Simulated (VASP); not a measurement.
Input:

```yaml
crystal:
  lattice:
    - [0.00000, 3.72973, 3.72973]
    - [3.72973, 0.00000, 3.72973]
    - [3.72973, 3.72973, 0.00000]
  atoms:
    - { symbol: K, position: [0.25000, 0.25000, 0.25000] }
    - { symbol: K, position: [0.75000, 0.75000, 0.75000] }
    - { symbol: S, position: [0.97989, 0.97989, 0.02011] }
```

The numbers are results of PBE GGA, VASP's PBE PAW potentials (set 64) (plane waves; VASP), not measurements. Run with 480 eV cut-off, 6×6×6 Γ-centred mesh, Gaussian smearing of 0.050 eV, potentials K_sv S.

### Question
Give the force on each atom (eV/Å).

### Answer

| atom | Fx | Fy | Fz |
|---|---|---|---|
| K1 | 0.000 | 0.000 | -0.154 |
| K2 | 0.000 | 0.000 | -0.154 |
| S3 | 0.000 | 0.000 | 0.309 |

### Question
Give the stress tensor in GPa (positive for a compressed cell).

### Answer

```
0.21  0.00  0.00
0.00  0.21  0.00
0.00  0.00  0.10
```
The pressure is its mean diagonal, 0.18 GPa.

The compound is K2S in the antifluorite structure. This cell was strained or had an atom moved on purpose.
